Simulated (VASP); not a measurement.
Calculation: HSE06 screened hybrid, VASP's PBE PAW potentials (set 64) (plane waves; VASP).

Input for VASP

**KPOINTS**
```
Automatic mesh
0
Gamma
5 5 5
0 0 0
```

POSCAR:
```
KI
1
    0.0000000000     3.5424350000     3.5424350000
    3.5424350000     0.0000000000     3.5424350000
    3.5424350000     3.5424350000     0.0000000000
K I
1 1
Direct
 -0.0003540000  -0.0017200000   0.0001060000
  0.5003540000   0.5017200000   0.4998940000
```

### INCAR
```
AEXX=0.25
ALGO=Normal
EDIFF=1E-6
ENCUT=300
GGA=PE
HFSCREEN=0.2
ISIF=2
ISMEAR=0
ISYM=3
LASPH=.TRUE.
LCHARG=.FALSE.
LHFCALC=.TRUE.
LMAXMIX=4
LREAL=.FALSE.
LWAVE=.FALSE.
NELM=100
PREC=Accurate
PRECFOCK=Fast
SIGMA=0.01
SYSTEM=KI
```

POTCAR, in this order: K_sv I (PBE.64 set). Program: vasp_std.

Output

File OUTCAR:
```
 ion  position               nearest neighbor table
   1  1.000  0.998  0.000-   2 3.53   2 3.53   2 3.54   2 3.54   2 3.55   2 3.56
   2  0.500  0.502  0.500-   1 3.53   1 3.53   1 3.54   1 3.54   1 3.55   1 3.56
  LATTYP: Found a face centered cubic cell.
 ALAT       =     7.0848700000
 Subroutine PRICEL returns:
 Original cell was already a primitive cell.
 Subroutine GETGRP returns: Found  1 space group operations
The static configuration has the point symmetry C_1 .
The dynamic configuration has the point symmetry C_1 .
 Subroutine INISYM returns: Found  1 space group operations
 Subroutine IBZKPT returns following result:
 Found     63 irreducible k-points:

 Following reciprocal coordinates:
            Coordinates               Weight
  0.000000  0.000000  0.000000      1.000000
  0.200000  0.000000  0.000000      2.000000
  0.000000  0.200000  0.000000      2.000000
  0.000000  0.000000  0.200000      2.000000
  0.200000  0.200000  0.200000      2.000000
  0.400000  0.000000  0.000000      2.000000
  0.000000  0.400000  0.000000      2.000000
  0.000000  0.000000  0.400000      2.000000
  0.400000  0.400000  0.400000      2.000000
...
```

### OSZICAR
```
       N       E                     dE             d eps       ncg     rms          rms(c)
DAV:   1    -0.130309474967E+04   -0.13031E+04   -0.49510E+03  1512   0.738E+02
DAV:   2    -0.137487779217E+04   -0.71783E+02   -0.68328E+02  1908   0.197E+02
DAV:   3    -0.137908393990E+04   -0.42061E+01   -0.41947E+01  1996   0.459E+01
DAV:   4    -0.137927997390E+04   -0.19603E+00   -0.19589E+00  2500   0.957E+00
DAV:   5    -0.645848435712E+01    0.13728E+04   -0.52793E+00  1516   0.216E+01    0.395E+00
DAV:   6    -0.640788473100E+01    0.50600E-01   -0.50519E-01  1832   0.491E+00    0.379E+00
DAV:   7    -0.640881143732E+01   -0.92671E-03   -0.10481E-01  1844   0.195E+00    0.287E+00
DAV:   8    -0.641164599918E+01   -0.28346E-02   -0.14160E-02  2020   0.807E-01    0.188E+00
DAV:   9    -0.641329383265E+01   -0.16478E-02   -0.27112E-03  2112   0.352E-01    0.110E+00
DAV:  10    -0.641435238055E+01   -0.10585E-02   -0.79574E-04  2144   0.202E-01    0.606E-01
DAV:  11    -0.641498738347E+01   -0.63500E-03   -0.31102E-04  1888   0.132E-01    0.332E-01
DAV:  12    -0.641534625719E+01   -0.35887E-03   -0.14487E-04  1860   0.910E-02    0.177E-01
DAV:  13    -0.641554036394E+01   -0.19411E-03   -0.69925E-05  1808   0.620E-02    0.960E-02
DAV:  14    -0.641564277728E+01   -0.10241E-03   -0.34126E-05  1856   0.423E-02    0.521E-02
DAV:  15    -0.641569593801E+01   -0.53161E-04   -0.16579E-05  1812   0.289E-02    0.293E-02
DAV:  16    -0.641572316094E+01   -0.27223E-04   -0.80743E-06  1820   0.197E-02    0.171E-02
DAV:  17    -0.641573694856E+01   -0.13788E-04   -0.39080E-06  1840   0.135E-02    0.107E-02
DAV:  18    -0.641574386743E+01   -0.69189E-05   -0.19101E-06  1784   0.921E-03    0.698E-03
DAV:  19    -0.641574730887E+01   -0.34414E-05   -0.91084E-07  1572   0.635E-03    0.471E-03
DAV:  20    -0.641574900446E+01   -0.16956E-05   -0.45782E-07  1292   0.458E-03    0.323E-03
DAV:  21    -0.641574983406E+01   -0.82959E-06   -0.24157E-07  1248   0.341E-03
   1 F= -.64157498E+01 E0= -.64157498E+01  d E =-.103559E-25
```

### OUTCAR
```
------------------------ aborting loop because EDIFF is reached ----------------------------------------
  FORCE on cell =-STRESS in cart. coord.  units (eV):
  Direction    XX          YY          ZZ          XY          YZ          ZX
  --------------------------------------------------------------------------------------
  Total        0.1019953      0.1009498      0.1027015      0.0005575      0.0005452      0.0002920
  in kB        1.8380413      1.8191999      1.8507664      0.0100474      0.0098243      0.0052629
  external PRESSURE =       1.8360026 kB  Pullay stress =       0.0000000 kB
  volume of cell :       88.91
      direct lattice vectors                 reciprocal lattice vectors
     0.000000000  3.542435000  3.542435000    -0.141145850  0.141145850  0.141145850
     3.542435000  0.000000000  3.542435000     0.141145850 -0.141145850  0.141145850
     3.542435000  3.542435000  0.000000000     0.141145850  0.141145850 -0.141145850
  FREE ENERGIE OF THE ION-ELECTRON SYSTEM (eV)
  ---------------------------------------------------
  free  energy   TOTEN  =        -6.4157498341 eV

  energy  without entropy=       -6.4157498341  energy(sigma->0) =       -6.41574983

  exchange ACFDT corr.  =         0.00000000  see jH, gK, PRB 81, 115126
```
(Selected blocks of OUTCAR.)

At this cut-off the stress carries a Pulay error, which pulls relaxed volumes low.

The structure comes from a computed database's KI entry; how it stands against other phases isn't given here. The cell was not relaxed at this level, atoms are displaced from their ideal sites. The run is one of a series of settings (AEXX = 0.25, GGA = PE, HFSCREEN = 0.2, ISYM = 3, LHFCALC = .TRUE., PRECFOCK = Fast, KPOINTS 5×5×5 Γ-centred mesh against the base run), some of them coarse on purpose.
